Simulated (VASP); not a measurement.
# CdPd (F-43m) in VASP: further runs

Runs on CdPd. Level: r2SCAN. Tasks: single point, relaxation of cell and atoms.

Everything below comes from runs of VASP 6.6.1. Logs are shortened: lines on timing, memory, paths and dates and some standing lists are left out, and cuts for length are marked.

**1. The cell of the first run**

Symmetry: F-43m, No. 216, cubic system. The conventional cell has a = 6.004 Å, b = 6.004 Å, c = 6.004 Å, α = 90.00°, β = 90.00°, γ = 90.00°. Cd (site symmetry -43m) has 4 Pd at 2.60 Å within 3.4 Å. Pd (site symmetry -43m) has 4 Cd at 2.60 Å within 3.4 Å.

**2. Single point, r2SCAN**

The input, POSCAR:

```
CdPd
1.0
    0.0000000000      3.0020017881      3.0020017881
    3.0020017881      0.0000000000      3.0020017881
    3.0020017881      3.0020017881      0.0000000000
Cd Pd
1 1
Direct
    0.0000000000      0.0000000000      0.0000000000
    0.2500000000      0.2500000000      0.2500000000
```

The input, INCAR.step1:

```
SYSTEM = CdPd
PREC = Accurate ; ENCUT = 550
ISMEAR = 1 ; SIGMA = 0.1
LREAL = .False. ; LASPH = .True.
NELM = 120 ; NBANDS = 18
GGA = PE ; ALGO = Normal
EDIFF = 1E-5 ; LWAVE = .True.
LCHARG = .False. ; GGA_COMPAT = .False.
```

The input, INCAR.step2:

```
SYSTEM = CdPd
PREC = Accurate ; ENCUT = 550
EDIFF = 1E-6 ; ISMEAR = 1
SIGMA = 0.1 ; LREAL = .False.
LASPH = .True. ; NELM = 120
ALGO = Normal ; ISIF = 2
LWAVE = .False. ; LCHARG = .True.
METAGGA = R2SCAN ; LMIXTAU = .True.
LELF = .True. ; LVHAR = .True.
NBANDS = 18 ; ISTART = 1
GGA_COMPAT = .False.
```

The input, KPOINTS:

```
Automatic mesh
0
Gamma
  7 7 7
  0 0 0
```

Potentials or basis: VASP PAW PBE potentials, release 64 (Cd, Pd).

Started as:

```bash
$ cat potpaw_PBE.64/Cd/POTCAR potpaw_PBE.64/Pd/POTCAR > POTCAR
$ cp INCAR.step1 INCAR
$ mpirun -np 1 vasp_std > vasp.out
$ cp INCAR.step2 INCAR
$ mpirun -np 1 vasp_std > vasp.out
```

OUTCAR:

```text
SYSTEM = CdPd
   PREC = Accurate
   ENCUT = 550
   EDIFF = 1E-6
   ISMEAR = 1
   LREAL = .False.
   LASPH = .True.
   NELM = 120
   ISIF = 2
   METAGGA = R2SCAN
   ISTART = 1

 ion  position               nearest neighbor table
   1  0.000  0.000  0.000-   2 2.60   2 2.60   2 2.60   2 2.60
   2  0.250  0.250  0.250-   1 2.60   1 2.60   1 2.60   1 2.60

  LATTYP: Found a face centered cubic cell.
 ALAT       =     6.0040035762

  Lattice vectors:

 A1 = (   0.0000000000,   3.0020017881,   3.0020017881)
 A2 = (   3.0020017881,   0.0000000000,   3.0020017881)
 A3 = (   3.0020017881,   3.0020017881,   0.0000000000)

Analysis of symmetry for initial positions (statically):
=====================================================================
 Subroutine PRICEL returns:
 Original cell was already a primitive cell.

 Routine SETGRP: Setting up the symmetry group for a
 face centered cubic supercell.

 Subroutine GETGRP returns: Found 24 space group operations
 (whereof 24 operations were pure point group operations)
 out of a pool of 48 trial point group operations.

The static configuration has the point symmetry T_d .

Analysis of symmetry for dynamics (positions and initial velocities):
=====================================================================
 Subroutine PRICEL returns:
 Original cell was already a primitive cell.

 Routine SETGRP: Setting up the symmetry group for a
 face centered cubic supercell.

 Subroutine GETGRP returns: Found 24 space group operations
 (whereof 24 operations were pure point group operations)
 out of a pool of 48 trial point group operations.

The dynamic configuration has the point symmetry T_d .

 Subroutine INISYM returns: Found 24 space group operations
 (whereof 24 operations are pure point group operations),
 and found     1 'primitive' translations

----------------------------------------------------------------------------------------

                                     Primitive cell

  volume of cell :      54.1082

  direct lattice vectors                    reciprocal lattice vectors
     0.000000000  3.002001788  3.002001788    -0.166555530  0.166555530  0.166555530
     3.002001788  0.000000000  3.002001788     0.166555530 -0.166555530  0.166555530
     3.002001788  3.002001788  0.000000000     0.166555530  0.166555530 -0.166555530

  length of vectors
     4.245471643  4.245471643  4.245471643     0.288482641  0.288482641  0.288482641

  position of ions in fractional coordinates (direct lattice)
     0.000000000  0.000000000  0.000000000
     0.250000000  0.250000000  0.250000000

  ion indices of the primitive-cell ions
   primitive index   ion index
                 1           1
                 2           2

----------------------------------------------------------------------------------------

 KPOINTS: Automatic mesh

Automatic generation of k-mesh.
 Grid dimensions read from file:
 generate k-points for:    7    7    7

 Generating k-lattice:

  Cartesian coordinates                     Fractional coordinates (reciprocal lattice)
    -0.023793647  0.023793647  0.023793647     0.142857143  0.000000000  0.000000000
     0.023793647 -0.023793647  0.023793647     0.000000000  0.142857143  0.000000000
     0.023793647  0.023793647 -0.023793647     0.000000000  0.000000000  0.142857143

  Length of vectors
     0.041211806  0.041211806  0.041211806

  Shift w.r.t. Gamma in fractional coordinates (k-lattice)
     0.000000000  0.000000000  0.000000000

 Subroutine IBZKPT returns following result:
 ===========================================

 Found     20 irreducible k-points:

 Following reciprocal coordinates:
            Coordinates               Weight
  0.000000  0.000000  0.000000      1.000000
  0.142857  0.000000  0.000000      8.000000
  0.285714  0.000000  0.000000      8.000000
  0.428571  0.000000  0.000000      8.000000
  0.142857  0.142857  0.000000      6.000000
  0.285714  0.142857  0.000000     24.000000
[... 12 lines left out ...]
 -0.428571  0.428571  0.142857     24.000000
 -0.285714  0.428571  0.142857     24.000000
   k-points           NKPTS =     20   k-points in BZ     NKDIM =     20   number of bands    NBANDS=     18
   number of dos      NEDOS =    301   number of ions     NIONS =      2
   total plane-waves  NPLWV =  32768
   dimension x,y,z NGX =    32 NGY =   32 NGZ =   32
   dimension x,y,z NGXF=    64 NGYF=   64 NGZF=   64
   ions per type =               1   1
   NGX,Y,Z   is equivalent  to a cutoff of  12.53, 12.53, 12.53 a.u.
   NGXF,Y,Z  is equivalent  to a cutoff of  25.06, 25.06, 25.06 a.u.
 SYSTEM =  CdPd
   PREC   = accura    normal or accurate (medium, high low for compatibility)
   ISTART =      1    job   : 0-new  1-cont  2-samecut
   ICHARG =      0    charge: 1-file 2-atom 10-const
   ISPIN  =      1    spin polarized calculation?
   LNONCOLLINEAR =      F non collinear calculations
   LSORBIT =      F    spin-orbit coupling
   LASPH  =      T    aspherical Exc in radial PAW
   ENCUT  =  550.0 eV  40.42 Ry    6.36 a.u.   8.12  8.12  8.12*2*pi/ulx,y,z
   NELM   =    120;   NELMIN=  2; NELMDL=  0     # of ELM steps
   EDIFF  = 0.1E-05   stopping-criterion for ELM
   LREAL  =      F    real-space projection
   EDIFFG = 0.1E-04   stopping-criterion for IOM
   NSW    =      0    number of steps for IOM
   IBRION =     -1    ionic relax: 0-MD 1-quasi-New 2-CG
   NFREE  =      0    steps in history (QN), initial steepest desc. (CG)
   ISIF   =      2    stress and relaxation
   ISYM   =      2    0-nonsym 1-usesym 2-fastsym
   POTIM  = 0.5000    time-step for ionic-motion
   TEBEG  =    0.0;   TEEND  =   0.0 temperature during run
   PSTRESS=    0.0 pullay stress
   NELECT =      22.0000    total number of electrons
   NUPDOWN=      -1.0000    fix difference up-down
   EMIN   =  10.00;   EMAX   =-10.00  energy-range for DOS
   EFERMI =   0.00;   METHOD = LEGACY
   ISMEAR =     1;   SIGMA  =   0.10  broadening in eV -4-tet -1-fermi 0-gaus
   EFERMI_NEDOS =   21; number of points for ismear=-14 and -15
   IALGO  =     38    algorithm
   IMIX   =      4    mixing-type and parameters
     AMIX     =   0.40;   BMIX     =  1.00
     AMIX_MAG =   1.60;   BMIX_MAG =  1.00
  volume/ion in A,a.u.               =      27.05       182.57
  Fermi-wavevector in a.u.,A,eV,Ry     =   1.212816  2.291889 20.013105  1.470922
  Thomas-Fermi vector in A             =   2.348288
   LORBIT       =      0    0 simple, 1 ext, 2 COOP (PROOUT), +10 PAW based schemes
   METAGGA = R2SCAN    functional components
   LHFCALC =     F    Hartree Fock is set to
   AEXX    =    0.0000 exact exchange contribution
   IVDW    =     0    specifies the selected vdW correction
   LEPSILON=     F    determine dielectric tensor
   LRPA    =     F    only Hartree local field effects (RPA)
 non-spin polarized calculation
 Methfessel and Paxton  Order N= 1 SIGMA  =   0.10
  energy-cutoff  :      550.00
  volume of cell :       54.11
 maximum number of plane-waves:      1600
   NGX = 17   NGY = 17   NGZ = 17

 number of electron      21.9999988 magnetization

 Free energy of the ion-electron system (eV)
  ---------------------------------------------------
  ext. energy  EPLUGINS =         0.00000000
  ---------------------------------------------------
  free energy    TOTEN  =       -42.05424398 eV

  energy without entropy =      -42.05213004  energy(sigma->0) =      -42.05353933

 E-fermi :   1.8229     XC(G=0): -10.0207

 val. band max:        1.6279759220   @ k =  -0.4286   0.1429   0.0000
 cond. band min:       1.8246586118   @ k =  -0.4286   0.4286   0.0000
 fundamental gap:      0.1966826898
 Fermi energy:         1.8228980826

 k-point     1 :       0.0000    0.0000    0.0000
  band No.  band energies     occupation
      1      -6.6870      2.00000
      2      -6.6870      2.00000
      3      -6.6870      2.00000
      4      -6.5971      2.00000
      5      -6.5971      2.00000
      6      -3.8601      2.00000
[... 10 lines left out ...]
     17      11.5357      0.00000
     18      11.5829      0.00000

 k-point     2 :       0.1429    0.0000    0.0000
  band No.  band energies     occupation
      1      -6.6942      2.00000
      2      -6.6925      2.00000
      3      -6.6925      2.00000
      4      -6.5810      2.00000
      5      -6.5810      2.00000
      6      -3.5947      2.00000
[... 10 lines left out ...]
     17      12.6023      0.00000
     18      12.9974      0.00000

 k-point     3 :       0.2857    0.0000    0.0000
  band No.  band energies     occupation
      1      -6.7147      2.00000
      2      -6.6911      2.00000
      3      -6.6911      2.00000
      4      -6.5586      2.00000
      5      -6.5586      2.00000
      6      -2.8840      2.00000
[... 10 lines left out ...]
     17      12.6832      0.00000
     18      12.7381      0.00000

 k-point     4 :       0.4286    0.0000    0.0000
  band No.  band energies     occupation
      1      -6.7344      2.00000
      2      -6.6806      2.00000
      3      -6.6806      2.00000
      4      -6.5501      2.00000
      5      -6.5501      2.00000
      6      -2.2042      2.00000
[... 291 lines left out ...]
      4      -6.5549      2.00000
      5      -6.5146      2.00000
      6      -1.8226      2.00000
[... 10 lines left out ...]
     17      13.9982      0.00000
     18      16.0577      0.00000

 k-point    19 :      -0.4286    0.4286    0.1429
  band No.  band energies     occupation
      1      -6.7764      2.00000
      2      -6.6803      2.00000
      3      -6.6648      2.00000
      4      -6.5778      2.00000
      5      -6.4814      2.00000
      6      -1.6323      2.00000
[... 10 lines left out ...]
     17      15.0359      0.00000
     18      17.2212      0.00000

 k-point    20 :      -0.2857    0.4286    0.1429
  band No.  band energies     occupation
      1      -6.7584      2.00000
      2      -6.6916      2.00000
      3      -6.6813      2.00000
      4      -6.5544      2.00000
      5      -6.4962      2.00000
      6      -1.5917      2.00000
[... 10 lines left out ...]
     17      14.2558      0.00000
     18      14.5281      0.00000

------------------------ aborting loop because EDIFF is reached ----------------------------------------

  FORCE on cell =-STRESS in cart. coord.  units (eV):
  Direction    XX          YY          ZZ          XY          YZ          ZX
  --------------------------------------------------------------------------------------
  -------------------------------------------------------------------------------------
  Total        0.2257548      0.2257548      0.2257548     -0.0000000     -0.0000000      0.0000000
  in kB        6.6847434      6.6847434      6.6847434     -0.0000000     -0.0000000      0.0000000
  external PRESSURE =       6.6847434 kB  Pullay stress =       0.0000000 kB

 VOLUME and BASIS-vectors are now :
 -----------------------------------------------------------------------------
  energy-cutoff  :      550.00
  volume of cell :       54.11
      direct lattice vectors                 reciprocal lattice vectors
     0.000000000  3.002001788  3.002001788    -0.166555530  0.166555530  0.166555530
     3.002001788  0.000000000  3.002001788     0.166555530 -0.166555530  0.166555530
     3.002001788  3.002001788  0.000000000     0.166555530  0.166555530 -0.166555530

 POSITION                                       TOTAL-FORCE (eV/Angst)
 -----------------------------------------------------------------------------------
      0.00000      0.00000      0.00000        -0.000000     -0.000000     -0.000000
      1.50100      1.50100      1.50100         0.000000      0.000000      0.000000
 -----------------------------------------------------------------------------------
    total drift:                                0.000000      0.000000      0.000000

  FREE ENERGIE OF THE ION-ELECTRON SYSTEM (eV)
  ---------------------------------------------------
  free  energy   TOTEN  =       -42.0542439797 eV

  energy  without entropy=      -42.0521300363  energy(sigma->0) =      -42.05353933
```

Run time: 1.9 min. Hardware: 1 thread of AMD EPYC 7R43 (Zen 3), shared host; peak memory 0.16 GiB.

Results:

```
Free energy            : -42.0542 eV
Pressure               : 0.7 GPa
Band gap on the k mesh : zero (bands 11 and 12 overlap by 0.23 eV)
```

Levels at points of the mesh, in eV from the Fermi level:
```tsv
k point	band 8	band 9	band 10	band 11	band 12	band 13	band 14	band 15
(0.00, 0.00, 0.00)	-2.22	-2.22	-1.56	-1.56	9.16	9.16	9.16	9.71
```

Caveat: the PAW data sets were made with another functional, which shifts forces and pressure a little.

**3. Relaxation of cell and atoms, r2SCAN**

This run uses another cell than the first one, of 20.35 Å³/atom.

The input, POSCAR:

```
CdPd
1.0
    0.0000000000      2.7300000000      2.7300000000
    2.7300000000      0.0000000000      2.7300000000
    2.7300000000      2.7300000000      0.0000000000
Cd Pd
1 1
Direct
    0.0000000000      0.0000000000      0.0000000000
    0.2500000000      0.2500000000      0.2500000000
```

The input, INCAR.step1:

```
  PREC = Accurate
  ENCUT = 550
  ISMEAR = 1
  SIGMA = 0.1
  LREAL = F
  LASPH = T
  NELM = 120
  GGA = PE
  ALGO = Normal
  EDIFF = 1E-5
  LWAVE = T
  LCHARG = F
  GGA_COMPAT = F
  IBRION = 2
  ISIF = 3
  EDIFFG = -0.005
  NELMIN = 4
  NSW = 100
```

The input, INCAR.step2:

```
  PREC = Accurate
  ENCUT = 550
  EDIFF = 1E-7
  ISMEAR = 1
  SIGMA = 0.1
  LREAL = F
  LASPH = T
  NELM = 120
  ALGO = Normal
  ISIF = 3
  LWAVE = F
  LCHARG = F
  METAGGA = R2SCAN
  LMIXTAU = T
  IBRION = 2
  NSW = 80
  EDIFFG = -0.02
  ISTART = 1
  GGA_COMPAT = F
  NELMIN = 4
```

The input, KPOINTS:

```
Automatic mesh
0
Gamma
  7 7 7
```

Potentials or basis: VASP PAW PBE potentials, release 64 (Cd, Pd).

Started as:

```bash
$ cat potpaw_PBE.64/Cd/POTCAR potpaw_PBE.64/Pd/POTCAR > POTCAR
$ cp INCAR.step1 INCAR
$ mpirun -np 1 vasp_std > vasp.out
$ cp INCAR.step2 INCAR
$ mpirun -np 1 vasp_std > vasp.out
```

Wall time 18 min (1 thread of AMD EPYC 7R43 (Zen 3), shared host); peak memory 0.15 GiB.

Results (log left out):

```yaml
Free_energy: -42.0515 eV
Relaxed_volume: 27.29 Å³/atom
Relaxed_cell: a = 4.258 Å, b = 4.258 Å, c = 4.258 Å, α = 60.00°, β = 60.00°, γ = 60.00°
Space_group_after_relaxing_to_0.1_Å: F-43m (No. 216)
Energy_gained_by_relaxing: 548.8 meV/atom
Ionic_steps: 16
Pressure_after_relaxing: 0.1 GPa
Band_gap_on_the_k_mesh: zero (bands 11 and 12 overlap by 0.22 eV)
```

The path:
| step | energy change (eV) | largest force (eV/Å) | pressure (GPa) | volume (Å³) |
| --- | --- | --- | --- | --- |
| 1 | 0.0000 | 0.0000 | 33.79 | 40.69 |
| 2 | -0.5861 | 0.0000 | -7.23 | 71.55 |
| 3 | -1.0975 | 0.0000 | -0.18 | 54.88 |
| 4 | -1.0975 | 0.0000 | 0.12 | 54.57 |
| 5 | -1.0975 | 0.0000 | 0.13 | 54.57 |
| 6 | -1.0975 | 0.0000 | 0.12 | 54.58 |
| 7 | -1.0975 | 0.0000 | 0.12 | 54.58 |
| 8 | -1.0975 | 0.0000 | 0.12 | 54.58 |
| 9 | -1.0975 | 0.0000 | 0.12 | 54.58 |
| 10 | -1.0975 | 0.0000 | 0.12 | 54.58 |
| 11 | -1.0975 | 0.0000 | 0.12 | 54.58 |
| 12 | -1.0975 | 0.0000 | 0.12 | 54.58 |
| 13 | -1.0975 | 0.0000 | 0.12 | 54.58 |
| 14 | -1.0975 | 0.0000 | 0.12 | 54.58 |
| 15 | -1.0976 | 0.0000 | 0.12 | 54.58 |
| 16 | -1.0976 | 0.0000 | 0.11 | 54.58 |

Final structure:
```
Cd Pd
1.0
     0.00000    3.01078    3.01078
     3.01078    0.00000    3.01078
     3.01078    3.01078    0.00000
Cd Pd
1 1
Direct
  0.00000 0.00000 0.00000
  0.25000 0.25000 0.25000
```

Levels at points of the mesh, in eV from the Fermi level:
| k point | band 7 | band 8 | band 9 | band 10 | band 11 | band 12 | band 13 | band 14 | band 15 |
| --- | --- | --- | --- | --- | --- | --- | --- | --- | --- |
| (0.00, 0.00, 0.00) | -2.20 | -2.20 | -2.20 | -1.54 | -1.54 | 9.09 | 9.09 | 9.09 | 9.66 |

Caveat: the volume moved by over 15 % at a fixed basis, so the end points are rough; the PAW data sets were made with another functional, which shifts forces and pressure a little.
